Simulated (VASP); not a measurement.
```yaml
crystal:
  lattice:
    - [4.07587, -2.29304, 0.00000]
    - [4.07587, 2.29304, 0.00000]
    - [2.86030, 0.00000, 3.62835]
  atoms:
    - { symbol: Bi, position: [0.23400, 0.23400, 0.23400] }
    - { symbol: Bi, position: [0.77178, 0.77178, 0.76600] }
```

The base run (VASP): PBE GGA, plane waves, VASP's PBE PAW potentials (set 64). Numerical set-up: 400 eV cut-off, 9×9×9 Γ-centred mesh, first-order Methfessel-Paxton smearing of 0.10 eV, potentials Bi_d.

One setting is varied; ΔE counts from the base run. The base run took about 70 core-seconds. The timings are rough (shared machines, no repeats); factors under 2 mean little.

Pressures at a finite cut-off, here 400 eV, hold a Pulay part, which wasn't tested here.

| setting | cost over the base run | electronic steps | bands | ΔE (meV/atom) | pressure (GPa) |
|---|---|---|---|---|---|
| NBANDS = 16 | within a factor of 2 | 10 | 16 | 0.0 | 4.54 |
| NBANDS = 17 | within a factor of 2 | 10 | 17 | 0.0 | 4.54 |
| base run | reference | 11 | 19 | 0.0 | 4.50 |
| NBANDS = 23 | within a factor of 2 | 11 | 23 | 0.0 | 4.52 |
| NBANDS = 38 | … | 11 | 38 | 0.0 | … |

Question: Fill in the missing entries.

Answer: 
- NBANDS = 38, cost over the base run: about 2 times
- NBANDS = 38, pressure (GPa): about 4.5 (the small differences between rows are numerical scatter, not physics)

Left out are runs that failed, have no time on record or changed the cell.

The compound is Bi in the a7 structure. The cell was not relaxed at this level, it is distorted from the ideal structure.
